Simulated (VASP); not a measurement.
Output of a VASP run:

**OSZICAR**
```
       N       E                     dE             d eps       ncg     rms          rms(c)
DAV:   1     0.453844280450E+03    0.45384E+03   -0.32727E+04   660   0.194E+03
DAV:   2    -0.785775127830E+00   -0.45463E+03   -0.44204E+03   717   0.417E+02
DAV:   3    -0.270188738808E+02   -0.26233E+02   -0.25998E+02   744   0.992E+01
DAV:   4    -0.273503034130E+02   -0.33143E+00   -0.33080E+00   727   0.118E+01
DAV:   5    -0.273527939922E+02   -0.24906E-02   -0.24903E-02   757   0.101E+00    0.314E+01
DAV:   6    -0.233190693556E+02    0.40337E+01   -0.22113E+01   781   0.390E+01    0.175E+01
DAV:   7    -0.232056844179E+02    0.11338E+00   -0.19287E+00   694   0.118E+01    0.121E+01
DAV:   8    -0.232623628629E+02   -0.56678E-01   -0.10172E+00   719   0.547E+00    0.364E+00
DAV:   9    -0.231696567780E+02    0.92706E-01   -0.26150E-01   835   0.352E+00    0.108E+00
DAV:  10    -0.231677549559E+02    0.19018E-02   -0.58472E-02   692   0.137E+00    0.290E-01
DAV:  11    -0.231676182022E+02    0.13675E-03   -0.91843E-04   693   0.210E-01    0.787E-02
DAV:  12    -0.231676166531E+02    0.15491E-05   -0.16831E-04   750   0.754E-02    0.685E-02
DAV:  13    -0.231676189865E+02   -0.23334E-05   -0.62481E-06   636   0.228E-02    0.493E-03
DAV:  14    -0.231676190606E+02   -0.74136E-07   -0.35248E-07   372   0.670E-03
   1 F= -.12023306E+02 E0= -.12023306E+02  d E =-.120233E+02
```

File OUTCAR:
```
------------------------ aborting loop because EDIFF is reached ----------------------------------------
  FORCE on cell =-STRESS in cart. coord.  units (eV):
  Direction    XX          YY          ZZ          XY          YZ          ZX
  --------------------------------------------------------------------------------------
  Total       11.1432640     11.1432640     11.1432640      0.0000000     -0.0000000      0.0000000
  in kB      199.9811651    199.9811651    199.9811651      0.0000000     -0.0000000      0.0000000
  external PRESSURE =      -0.0188349 kB  Pullay stress =     200.0000000 kB
  volume of cell :       89.28
      direct lattice vectors                 reciprocal lattice vectors
     4.469352780  0.000000000  0.000000000     0.223746043  0.000000000  0.000000000
     0.000000000  4.469352780  0.000000000     0.000000000  0.223746043  0.000000000
     0.000000000  0.000000000  4.469352780     0.000000000  0.000000000  0.223746043
  FREE ENERGIE OF THE ION-ELECTRON SYSTEM (eV)
  ---------------------------------------------------
  free  energy   TOTEN  =       -23.1676190606 eV

  energy  without entropy=      -23.1676190431  energy(sigma->0) =      -23.16761905
  enthalpy is  TOTEN    =       -12.0233055286 eV   P V=       11.1443135320

 reached required accuracy - stopping structural energy minimisation
```
(Selected blocks of OUTCAR.)

File POSCAR:
```
Ag2O
1
    4.4693527799    -0.0000000000     0.0000000000
    0.0000000000     4.4693527799     0.0000000000
    0.0000000000     0.0000000000     4.4693527799
Ag O
4 2
Direct
  0.7500000000   0.2500000000   0.7500000000
  0.2500000000   0.7500000000   0.7500000000
  0.7500000000   0.7500000000   0.2500000000
  0.2500000000   0.2500000000   0.2500000000
  0.0000000000   0.0000000000   1.0000000000
  0.5000000000   0.5000000000   0.5000000000
```

Q: Reconstruct the remaining input files.

A: Several could match; the one computed here: the input of the run itself, PBEsol GGA, plane waves, VASP's PBE PAW potentials (set 64).

INCAR:
```
SYSTEM  =  Ag2O
PREC  =  Accurate; ENCUT  =  620; LREAL  =  .False.
LASPH  =  .True.
EDIFF  =  1E-6; NELM  =  100; ALGO  =  Normal
LMAXMIX  =  4
ISMEAR  =  0; SIGMA  =  0.05
GGA  =  PS
IBRION  =  2; NSW  =  40; ISIF  =  3
EDIFFG  =  -0.02; PSTRESS  =  200
LWAVE  =  .False.; LCHARG  =  .False.
```

### KPOINTS
```
Automatic mesh
0
Gamma
5 5 5
0 0 0
```

POTCAR, in this order: Ag O (PBE.64 set). Program: vasp_std.

The compound is Ag2O in the cuprite structure. It was relaxed first under an external pressure of 20 GPa.
